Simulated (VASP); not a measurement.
# TaO2 (P-3m1) in VASP: a series of runs, part 2 of 2

VASP 6.6.1. The steps go on from the part before.

**3. Single point, r2SCAN**

This run uses another cell than the first one, of 10.51 Å³/atom.

POSCAR

```
TaO2
1.0
    2.8389018142      0.0000000000      0.0000000000
   -1.4194509071      2.4585610899      0.0000000000
    0.0000000000      0.0000000000      4.5171083019
Ta O
1 2
Direct
    0.0000000000      0.0000000000      0.0000000000
    0.3333333333      0.6666666667      0.2215345428
    0.6666666667      0.3333333333      0.7784654572
```

INCAR.step1

```
SYSTEM = TaO2
  PREC = Accurate
  ENCUT = 520
  ISMEAR = 0
  SIGMA = 0.1
  LREAL = .False.
  LASPH = .True.
  NELM = 60
  NBANDS = 18
  GGA = PE
  ALGO = Normal
  EDIFF = 1E-4
  LWAVE = .True.
  LCHARG = .False.
```

INCAR.step2

```
SYSTEM = TaO2
  PREC = Accurate
  ENCUT = 520
  EDIFF = 1E-6
  ISMEAR = 0
  SIGMA = 0.1
  LREAL = .False.
  LASPH = .True.
  NELM = 60
  ALGO = Normal
  ISIF = 2
  LWAVE = .False.
  LCHARG = .False.
  METAGGA = R2SCAN
  LMIXTAU = .True.
  NBANDS = 18
  ISTART = 1
```

KPOINTS

```
regular mesh
0
Gamma
  18 18 10
  0 0 0
```

Potentials or basis: VASP PAW PBE potentials, release 64 (Ta_pv, O).

Launch:

```sh
> cat potpaw_PBE.64/Ta_pv/POTCAR potpaw_PBE.64/O/POTCAR > POTCAR
> cp INCAR.step1 INCAR
> mpirun -np 1 vasp_std > vasp.out
> cp INCAR.step2 INCAR
> mpirun -np 1 vasp_std > vasp.out
```

Run time: 6.2 min. Hardware: 1 thread of Intel Xeon Platinum 8488C (Sapphire Rapids), shared host; peak memory 0.29 GiB.

The run converged. Its results:

| Quantity | Value |
| --- | --- |
| Free energy | -66.1438 eV |
| Pressure | 85.8 GPa |
| Largest force | 6.097 eV/Å |
| Band gap on the k mesh | zero (an odd number of electrons rules out a gap without spin polarisation) |

Forces on the atoms (eV/Å):
```
Ta   0.000  0.000  0.000
O    0.000  0.000  6.097
O    0.000  0.000 -6.097
```

Stress tensor (GPa, compression positive):
```
96.34  0.00  0.00
 0.00 96.34  0.00
 0.00  0.00 64.78
```

Levels at points of the mesh, in eV from the Fermi level:
```tsv
k point	band 8	band 9	band 10	band 11	band 12	band 13	band 14	band 15	band 16	band 17
(0.00, 0.00, 0.00)	-10.10	-5.59	-5.48	-5.48	0.06	0.06	2.58	3.87	7.15	7.15
(0.50, 0.00, 0.00)	-8.04	-7.09	-6.46	-6.11	-0.72	2.92	3.51	8.27	8.46	8.70
(0.00, 0.00, 0.50)	-9.67	-7.31	-5.56	-5.56	0.01	0.01	2.65	6.35	7.03	7.39
(0.50, 0.00, 0.50)	-7.67	-7.64	-5.92	-5.62	-0.77	3.12	3.50	7.83	8.00	8.29
```

Caveat: the stress differs along the axes, from 65 to 96 GPa; the PAW data sets were made with another functional, which shifts forces and pressure a little; spin-orbit coupling is left out, which moves the levels of the heavy elements; an odd number of electrons without spin polarisation forces a metal; a magnetic or distorted state may lie lower.

**4. Single point, r2SCAN**

This run uses another cell than the first one, of 11.30 Å³/atom.

POSCAR

```
TaO2
1.0
    2.9081704712      0.0000000000      0.0000000000
   -1.4540852356      2.5185495066      0.0000000000
    0.0000000000      0.0000000000      4.6273248738
Ta O
1 2
Direct
    0.0000000000      0.0000000000      0.0000000000
    0.3333333333      0.6666666667      0.2215345428
    0.6666666667      0.3333333333      0.7784654572
```

INCAR.step1

```
PREC     = Accurate       # precision mode
ENCUT    = 520            # plane-wave cutoff, eV
ISMEAR   = 0              # smearing method
SIGMA    = 0.1            # smearing width, eV
LREAL    = False          # projectors in reciprocal space
LASPH    = True           # aspherical terms in the spheres
NELM     = 60             # most SCF steps
NBANDS   = 18             # bands
GGA      = PE             # functional
ALGO     = Normal         # electronic algorithm
EDIFF    = 1E-4           # SCF threshold, eV
LWAVE    = True           # write WAVECAR
LCHARG   = False          # write CHGCAR
```

INCAR.step2

```
PREC     = Accurate       # precision mode
ENCUT    = 520            # plane-wave cutoff, eV
EDIFF    = 1E-7           # SCF threshold, eV
ISMEAR   = 0              # smearing method
SIGMA    = 0.1            # smearing width, eV
LREAL    = False          # projectors in reciprocal space
LASPH    = True           # aspherical terms in the spheres
NELM     = 60             # most SCF steps
ALGO     = Normal         # electronic algorithm
ISIF     = 2              # what is computed and relaxed
LWAVE    = False          # write WAVECAR
LCHARG   = True           # write CHGCAR
METAGGA  = R2SCAN         # meta-GGA
LMIXTAU  = True         
LELF     = True           # ELF
LVHAR    = True         
NBANDS   = 18             # bands
ISTART   = 1
```

KPOINTS

```
Automatic mesh
0
Gamma
  18 18 10
```

Launch:

```sh
> cat potpaw_PBE.64/Ta_pv/POTCAR potpaw_PBE.64/O/POTCAR > POTCAR
> cp INCAR.step1 INCAR
> mpirun -np 1 vasp_std > vasp.out
> cp INCAR.step2 INCAR
> mpirun -np 1 vasp_std > vasp.out
```

It took 7.2 min on 1 thread of Intel Xeon Platinum 8488C (Sapphire Rapids), shared host; peak memory 0.31 GiB.

The run converged. Its results:

- Free energy: -67.1349 eV
- Pressure: 49.9 GPa
- Largest force: 3.815 eV/Å
- Band gap on the k mesh: zero (an odd number of electrons rules out a gap without spin polarisation)

Forces in eV/Å, atoms in the order of the input:
```
Ta   0.000  0.000  0.000
O    0.000  0.000  3.815
O    0.000  0.000 -3.815
```

Stress tensor (GPa, compression positive):
```
55.74  0.00  0.00
 0.00 55.74  0.00
 0.00  0.00 38.35
```

Levels at points of the mesh, in eV from the Fermi level:
```tsv
k point	band 8	band 9	band 10	band 11	band 12	band 13	band 14	band 15	band 16	band 17
(0.00, 0.00, 0.00)	-9.45	-5.24	-5.23	-5.23	0.05	0.05	2.31	3.45	6.56	6.56
(0.50, 0.00, 0.00)	-7.54	-6.88	-6.13	-5.91	-0.68	2.64	3.15	7.33	7.67	8.34
(0.00, 0.00, 0.50)	-9.13	-6.78	-5.31	-5.31	0.00	0.00	2.33	5.74	6.64	6.75
(0.50, 0.00, 0.50)	-7.39	-7.23	-5.74	-5.36	-0.70	2.80	3.14	7.10	7.53	7.69
```

Caveat: the stress differs along the axes, from 38 to 56 GPa; the PAW data sets were made with another functional, which shifts forces and pressure a little; spin-orbit coupling is left out, which moves the levels of the heavy elements; an odd number of electrons without spin polarisation forces a metal; a magnetic or distorted state may lie lower.

**5. Single point, r2SCAN**

This run uses another cell than the first one, of 12.09 Å³/atom.

POSCAR

```
TaO2
1.0
    2.9742877732      0.0000000000      0.0000000000
   -1.4871438866      2.5758087697      0.0000000000
    0.0000000000      0.0000000000      4.7325271784
Ta O
1 2
Direct
    0.0000000000      0.0000000000      0.0000000000
    0.3333333333      0.6666666667      0.2215345428
    0.6666666667      0.3333333333      0.7784654572
```

INCAR.step1

```
PREC = Accurate
ENCUT = 520
ISMEAR = 0
SIGMA = 0.1
LREAL = False
LASPH = True
NELM = 60
NBANDS = 18
GGA = PE
ALGO = Normal
EDIFF = 1E-4
LWAVE = True
LCHARG = False
```

INCAR.step2

```
PREC = Accurate
ENCUT = 520
EDIFF = 1E-7
ISMEAR = 0
SIGMA = 0.1
LREAL = False
LASPH = True
NELM = 60
ALGO = Normal
ISIF = 2
LWAVE = False
LCHARG = True
METAGGA = R2SCAN
LMIXTAU = True
LELF = True
LVHAR = True
NBANDS = 18
ISTART = 1
```

KPOINTS is that of step 4.

Launch:

```sh
> cat potpaw_PBE.64/Ta_pv/POTCAR potpaw_PBE.64/O/POTCAR > POTCAR
> cp INCAR.step1 INCAR
> mpirun -np 1 vasp_std > vasp.out
> cp INCAR.step2 INCAR
> mpirun -np 1 vasp_std > vasp.out
```

Run time: 7.4 min. Hardware: 1 thread of Intel Xeon Platinum 8488C (Sapphire Rapids), shared host; peak memory 0.32 GiB.

The run converged. Its results:

* Free energy: -67.6756 eV
* Pressure: 24.2 GPa
* Largest force: 2.034 eV/Å
* Band gap on the k mesh: zero (an odd number of electrons rules out a gap without spin polarisation)

Forces on the atoms (eV/Å):
```
Ta   0.000  0.000  0.000
O    0.000  0.000  2.034
O    0.000  0.000 -2.034
```

Stress tensor (GPa, compression positive):
```
26.68  0.00  0.00
 0.00 26.68  0.00
 0.00  0.00 19.33
```

Levels at points of the mesh, in eV from the Fermi level:
```csv
k point,band 8,band 9,band 10,band 11,band 12,band 13,band 14,band 15,band 16,band 17
"(0.00, 0.00, 0.00)",-8.87,-4.99,-4.99,-4.92,0.04,0.04,2.06,3.11,6.04,6.04
"(0.50, 0.00, 0.00)",-7.09,-6.66,-5.81,-5.70,-0.64,2.39,2.84,6.54,7.00,8.04
"(0.00, 0.00, 0.50)",-8.65,-6.31,-5.06,-5.06,0.00,0.00,2.06,5.20,6.20,6.20
"(0.50, 0.00, 0.50)",-7.12,-6.83,-5.55,-5.12,-0.64,2.53,2.83,6.34,6.88,7.56
```

Caveat: the stress differs along the axes, from 19 to 27 GPa; the PAW data sets were made with another functional, which shifts forces and pressure a little; spin-orbit coupling is left out, which moves the levels of the heavy elements; an odd number of electrons without spin polarisation forces a metal; a magnetic or distorted state may lie lower.

**6. The runs side by side**

| spin | cell | k mesh | gap on the mesh (eV) | pressure (GPa) | largest force (eV/Å) |
| --- | --- | --- | --- | --- | --- |
| collinear | a = 2.889, b = 2.889, c = 4.590 Å, angles 90.0, 90.0, 120.0°, 3 atoms, atomic positions A | 6 × 6 × 4 | none | 29.3 | 0.76 |
| off | a = 2.839, b = 2.839, c = 4.517 Å, angles 90.0, 90.0, 120.0°, 3 atoms, atomic positions B | 18 × 18 × 10 | none | 85.8 | 6.10 |
| off | a = 2.908, b = 2.908, c = 4.627 Å, angles 90.0, 90.0, 120.0°, 3 atoms, atomic positions B | 18 × 18 × 10 | none | 49.9 | 3.81 |
| off | a = 2.974, b = 2.974, c = 4.733 Å, angles 90.0, 90.0, 120.0°, 3 atoms, atomic positions B | 18 × 18 × 10 | none | 24.2 | 2.03 |

Alike in all rows: task single point; level r2SCAN; potentials or basis VASP PAW PBE potentials, release 64 (Ta_pv, O); cutoff (eV) 520; smearing gaussian 0.1 eV.

Caveats: some runs use coarse meshes; the PAW data sets were made with another functional, which shifts forces and pressure a little; spin-orbit coupling is left out, which moves the levels of the heavy elements; an odd number of electrons without spin polarisation forces a metal (at least some runs); a magnetic or distorted state may lie lower (at least some runs); a moment this small can come from the mesh or the smearing (at least some runs); an empty level that is flat over the whole mesh marks a ghost state of the potentials, not a band (at least some runs); the stress differs along the axes, from 65 to 96 GPa (at least some runs).

Total energies depend on the potentials used, so only differences within one code and one set of settings carry meaning.
